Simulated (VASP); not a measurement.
VASP runs on NaSrCl₃ (a trial cell in the cubic-perovskite structure, space group Pm-3m) share one base input (PBE GGA, plane waves, VASP's PBE PAW potentials (set 64)) and change the settings named in each case.

KPOINTS:
```
K-points
0
gamma
4 4 4
```

### POSCAR
```
NaSrCl3
1
    5.4218160000     0.0000000000     0.0000000000
    0.0000000000     5.4218160000     0.0000000000
    0.0000000000     0.0000000000     5.4218160000
Na Sr Cl
1 1 3
Direct
  0.0000000000   0.0000000000   0.0000000000
  0.5000000000   0.5000000000   0.5000000000
  0.0000000000   0.5000000000   0.5000000000
  0.5000000000   0.5000000000   0.0000000000
  0.5000000000   0.0000000000   0.5000000000
```

### INCAR
```
! general
SYSTEM =NaSrCl3
PREC   =Accurate
ENCUT  =400   ! plane-wave cut-off (eV)
LREAL  =.False.   ! projection in real space or not
LASPH  =.True.   ! aspherical one-centre terms

! electronic loop
EDIFF  =1E-6   ! SCF stop (eV)
NELM   =100   ! most electronic steps
ALGO   =Normal   ! blocked Davidson
LMAXMIX=4

! smearing
ISMEAR =0
SIGMA  =0.05

! functional
GGA    =PE

! ions
ISIF   =2   ! forces and stress, cell fixed

! output
LWAVE  =.False.
LCHARG =.False.
```

POTCAR, in this order: Na_pv Sr_sv Cl (PBE.64 set). Program: vasp_std.

```tsv
change	E(σ→0) (eV/atom)	pressure (GPa)	gap on the mesh (eV)
base run	-3.6331	3.51	3.74
GGA = 91	-3.6714	3.41	3.76
GGA removed, LMIXTAU = .TRUE., METAGGA = R2SCAN	-9.5780	3.21	4.49
GGA = RE	-3.4571	4.55	4.01
IVDW = 13	-3.8032	7.04	3.74
AGGAC = 0.0, GGA = BO, LUSE_VDW = .TRUE., PARAM1 = 0.1833333333, PARAM2 = 0.22	-1.7789	(withheld)	(withheld)
GGA = RP	-3.4455	4.76	3.89
```

**Question.** Some entries are withheld; supply them.

**Answer.** 
- AGGAC = 0.0, GGA = BO, LUSE_VDW = .TRUE., PARAM1 = 0.1833333333, PARAM2 = 0.22, pressure (GPa): 2.79
- AGGAC = 0.0, GGA = BO, LUSE_VDW = .TRUE., PARAM1 = 0.1833333333, PARAM2 = 0.22, gap on the mesh (eV): 3.63

Energies of different potentials or functionals have different zeros.

Left out are runs that ran out of time, are held back, or changed the cell or the kind of run, fixed moments of cells without a moment, rows past the twelfth, gaps on odd meshes, pressures of charged cells and columns that move by less than the noise.

The structure was generated: NaSrCl3 was put into the cubic-perovskite type (Pm-3m), which need not be its known phase. The cell was not relaxed at this level.
